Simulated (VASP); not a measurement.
Level of theory: RPBE GGA, VASP's PBE PAW potentials (set 64) (plane waves; VASP).

VASP input:

### KPOINTS
```
Automatic mesh
0
Gamma
11 11 6
0 0 0
```

### POSCAR
```
Tb
1.0
  1.8000000000  -3.1176910000   0.0000000000
  1.8000000000   3.1176910000   0.0000000000
  0.0000000000   0.0000000000   5.6900000000
Tb
2
direct
  0.3333330000   0.6666670000   0.2500000000
  0.6666670000   0.3333330000   0.7500000000
```

INCAR:
```
! general
SYSTEM  = Tb
PREC    = Accurate
ENCUT   = 520
LREAL   = .FALSE.
LASPH   = .TRUE.   ! aspherical one-centre terms

! electronic loop
EDIFF   = 1E-6
NELM    = 100
ALGO    = Normal
LMAXMIX = 6   ! l cut-off of mixed one-centre charges

! smearing
ISMEAR  = 1   ! Methfessel-Paxton
SIGMA   = 0.1   ! width (eV)

! functional
GGA     = RP   ! RPBE

! ions
IBRION  = 2   ! conjugate gradients
NSW     = 60
ISIF    = 3
EDIFFG  = -0.01   ! ionic stop

! output
LWAVE   = .FALSE.
LCHARG  = .FALSE.
```

POTCAR, in this order: Tb_3 (PBE.64 set). Program: vasp_std.

The resulting files:

File OSZICAR:
```
       N       E                     dE             d eps       ncg     rms          rms(c)
DAV:   1     0.427553056429E+02    0.42755E+02   -0.89319E+03  1664   0.123E+03
DAV:   2    -0.620135857406E+01   -0.48957E+02   -0.47937E+02  1794   0.258E+02
DAV:   3    -0.834266765715E+01   -0.21413E+01   -0.19660E+01  2284   0.312E+01
DAV:   4    -0.839092395450E+01   -0.48256E-01   -0.47316E-01  1900   0.464E+00
DAV:   5    -0.839215827205E+01   -0.12343E-02   -0.12336E-02  2357   0.608E-01    0.238E+01
DAV:   6    -0.839912565044E+01   -0.69674E-02   -0.21236E-02  1983   0.129E+00    0.143E+01
DAV:   7    -0.841140505731E+01   -0.12279E-01   -0.40047E-02  1898   0.178E+00    0.223E-01
DAV:   8    -0.841121177981E+01    0.19328E-03   -0.20308E-03  1919   0.368E-01    0.648E-02
DAV:   9    -0.841122967444E+01   -0.17895E-04   -0.22655E-04  2029   0.120E-01    0.353E-02
DAV:  10    -0.841122160624E+01    0.80682E-05   -0.34685E-05  1884   0.435E-02    0.432E-02
DAV:  11    -0.841122381600E+01   -0.22098E-05   -0.49920E-06  1874   0.179E-02    0.135E-03
DAV:  12    -0.841122404180E+01   -0.22580E-06   -0.22790E-07  1037   0.442E-03
   1 F= -.84112240E+01 E0= -.84114285E+01  d E =-.841122E+01
       N       E                     dE             d eps       ncg     rms          rms(c)
DAV:   1    -0.872970515396E+01   -0.31848E+00   -0.60799E+00  1664   0.197E+01    0.295E+00
DAV:   2    -0.852537207810E+01    0.20433E+00   -0.40531E-01  1694   0.541E+00    0.136E+00
DAV:   3    -0.844184360323E+01    0.83528E-01   -0.19728E-01  1879   0.332E+00    0.447E-01
DAV:   4    -0.844016176212E+01    0.16818E-02   -0.14857E-02  2023   0.103E+00    0.302E-01
DAV:   5    -0.844020904463E+01   -0.47283E-04   -0.12525E-03  1869   0.254E-01    0.440E-02
DAV:   6    -0.844020379714E+01    0.52475E-05   -0.90412E-05  2288   0.688E-02    0.264E-02
DAV:   7    -0.844020514384E+01   -0.13467E-05   -0.85267E-06  2042   0.281E-02    0.929E-03
DAV:   8    -0.844020433699E+01    0.80685E-06   -0.25827E-07   927   0.502E-03
   2 F= -.84402043E+01 E0= -.84410082E+01  d E =-.289803E-01
       N       E                     dE             d eps       ncg     rms          rms(c)
DAV:   1    -0.844320985911E+01   -0.30047E-02   -0.56044E-02  1664   0.187E+00    0.277E-01
DAV:   2    -0.844130336968E+01    0.19065E-02   -0.37019E-03  1684   0.519E-01    0.131E-01
DAV:   3    -0.844050974147E+01    0.79363E-03   -0.20814E-03  1869   0.346E-01    0.470E-02
DAV:   4    -0.844050944316E+01    0.29831E-06   -0.11088E-04  2044   0.910E-02    0.338E-02
DAV:   5    -0.844051543142E+01   -0.59883E-05   -0.12784E-05  1734   0.255E-02    0.415E-03
DAV:   6    -0.844051550648E+01   -0.75067E-07   -0.69806E-07   887   0.677E-03
   3 F= -.84405155E+01 E0= -.84412407E+01  d E =-.292915E-01
       N       E                     dE             d eps       ncg     rms          rms(c)
DAV:   1    -0.844524905134E+01   -0.47336E-02   -0.17583E-01  1664   0.309E+00    0.258E-01
DAV:   2    -0.844314630130E+01    0.21028E-02   -0.28337E-03  1959   0.459E-01    0.168E-01
DAV:   3    -0.844216104782E+01    0.98525E-03   -0.12264E-03  2063   0.284E-01    0.855E-02
DAV:   4    -0.844216467172E+01   -0.36239E-05   -0.22136E-04  2146   0.110E-01    0.434E-02
DAV:   5    -0.844216606635E+01   -0.13946E-05   -0.50254E-06  1811   0.180E-02    0.119E-02
DAV:   6    -0.844216626976E+01   -0.20341E-06   -0.72617E-07   967   0.733E-03
   4 F= -.84421663E+01 E0= -.84432049E+01  d E =-.165076E-02
       N       E                     dE             d eps       ncg     rms          rms(c)
DAV:   1    -0.844621165317E+01   -0.40456E-02   -0.19203E-01  1664   0.324E+00    0.274E-01
DAV:   2    -0.844395511907E+01    0.22565E-02   -0.30682E-03  1969   0.478E-01    0.166E-01
DAV:   3    -0.844288189027E+01    0.10732E-02   -0.13500E-03  2058   0.298E-01    0.779E-02
DAV:   4    -0.844288639423E+01   -0.45040E-05   -0.24306E-04  2159   0.115E-01    0.422E-02
DAV:   5    -0.844288789962E+01   -0.15054E-05   -0.54363E-06  1806   0.185E-02    0.130E-02
DAV:   6    -0.844288817251E+01   -0.27289E-06   -0.74084E-07   962   0.751E-03
   5 F= -.84428882E+01 E0= -.84442754E+01  d E =-.237267E-02
       N       E                     dE             d eps       ncg     rms          rms(c)
DAV:   1    -0.844293773623E+01   -0.49837E-04   -0.24140E-03  1664   0.363E-01    0.310E-02
DAV:   2    -0.844290935442E+01    0.28382E-04   -0.38587E-05  2014   0.532E-02    0.182E-02
DAV:   3    -0.844289633544E+01    0.13019E-04   -0.17073E-05  2063   0.331E-02    0.823E-03
DAV:   4    -0.844289642666E+01   -0.91227E-07   -0.29085E-06  1345   0.127E-02
   6 F= -.84428964E+01 E0= -.84443201E+01  d E =-.238092E-02
       N       E                     dE             d eps       ncg     rms          rms(c)
DAV:   1    -0.844311286866E+01   -0.21653E-03   -0.42356E-03  1664   0.516E-01    0.780E-02
DAV:   2    -0.844296680636E+01    0.14606E-03   -0.28464E-04  1684   0.144E-01    0.363E-02
DAV:   3    -0.844290495272E+01    0.61854E-04   -0.16774E-04  1844   0.985E-02    0.149E-02
DAV:   4    -0.844290580924E+01   -0.85652E-06   -0.79245E-06  1844   0.244E-02
   7 F= -.84429058E+01 E0= -.84443127E+01  d E =-.938258E-05
```

### OUTCAR
```
------------------------ aborting loop because EDIFF is reached ----------------------------------------
  FORCE on cell =-STRESS in cart. coord.  units (eV):
  Direction    XX          YY          ZZ          XY          YZ          ZX
  --------------------------------------------------------------------------------------
  Total        0.0147095      0.0147095      0.0118795      0.0000000      0.0000000      0.0000000
  in kB        0.3475581      0.3475580      0.2806908      0.0000000      0.0000000      0.0000000
  external PRESSURE =       0.3252690 kB  Pullay stress =       0.0000000 kB
  volume of cell :       67.81
      direct lattice vectors                 reciprocal lattice vectors
     1.851738034 -3.207303864 -0.000000000     0.270016596 -0.155894178 -0.000000000
     1.851738034  3.207303864 -0.000000000     0.270016596  0.155894178 -0.000000000
     0.000000000 -0.000000000  5.708629908     0.000000000  0.000000000  0.175173381
 POSITION                                       TOTAL-FORCE (eV/Angst)
 -----------------------------------------------------------------------------------
      1.85174      1.06910      1.42716         0.000000      0.000000      0.000000
      1.85174     -1.06910      4.28147        -0.000000     -0.000000      0.000000
 -----------------------------------------------------------------------------------
    total drift:                                0.000005      0.000114     -0.000011
  FREE ENERGIE OF THE ION-ELECTRON SYSTEM (eV)
  ---------------------------------------------------
  free  energy   TOTEN  =        -8.4429058092 eV

  energy  without entropy=       -8.4471264056  energy(sigma->0) =       -8.44431267

 reached required accuracy - stopping structural energy minimisation
```
(Selected blocks of OUTCAR.)

**CONTCAR**
```
Tb
   1.00000000000000
     1.8517380338059013   -3.2073038638330837   -0.0000000000000000
     1.8517380338059013    3.2073038638330837   -0.0000000000000000
     0.0000000000000000   -0.0000000000000000    5.7086299075502751
  Tb
     2
Direct
     0.3333330000000032    0.6666669999999968    0.2500000000000000
     0.6666669999999968    0.3333330000000032    0.7500000000000000
```

OUTCAR:
```
 val. band max:        3.0571199238   @ k =   0.4545   0.0000   0.0000

 cond. band min:       3.0920795738   @ k =   0.2727   0.0909   0.0000


 Fermi energy:         3.0867542628

 k-point     1 :       0.0000    0.0000    0.0000
  band No.  band energies     occupation
      1     -20.0134      2.00000
      2     -19.5104      2.00000
      3     -19.5103      2.00000
      4     -19.4037      2.00000
      5     -19.4037      2.00000
      6     -19.3453      2.00000
      7      -1.7658      2.00000
      8       1.0637      2.00000
      9       4.3428     -0.00000
     10       4.7576     -0.00000
     11       4.7576     -0.00000
     12       5.2436      0.00000
     13       5.4472      0.00000

 k-point     2 :       0.0909   -0.0000    0.0000
  band No.  band energies     occupation
      1     -19.9976      2.00000
      2     -19.5404      2.00000
      3     -19.5211      2.00000
      4     -19.4358      2.00000
      5     -19.4072      2.00000
      6     -19.3536      2.00000
      7      -1.5834      2.00000
      8       1.2360      2.00000
      9       4.1064     -0.00000
     10       4.3481     -0.00000
     11       4.9310     -0.00000
     12       5.2405      0.00000
     13       5.5489      0.00000

 k-point     3 :       0.1818    0.0000    0.0000
  band No.  band energies     occupation
      1     -19.9528      2.00000
      2     -19.6212      2.00000
      3     -19.5487      2.00000
      4     -19.5194      2.00000
      5     -19.4178      2.00000
      6     -19.3783      2.00000
      7      -1.0664      2.00000
      8       1.6797      2.00000
      9       3.5478     -0.00000
     10       3.7354     -0.00000
     11       4.8164     -0.00000
     12       5.2402      0.00000
     13       5.2587      0.00000

 k-point     4 :       0.2727   -0.0000    0.0000
  band No.  band energies     occupation
      1     -19.8862      2.00000
      2     -19.7277      2.00000
      3     -19.6237      2.00000
...
```

The 4f electrons are frozen in the core of the lanthanide potential, so 4f levels and their magnetism are missing, and the run has no spin polarisation. Tb is a metal: bands are partly filled at the Fermi energy, so the printed band edges don't mark a gap. Energy and stress use the plane-wave basis of the starting cell.

The crystal is elemental Tb in the hcp structure. This run relaxes it. Symmetry was kept, so distortions that lower it aren't found.
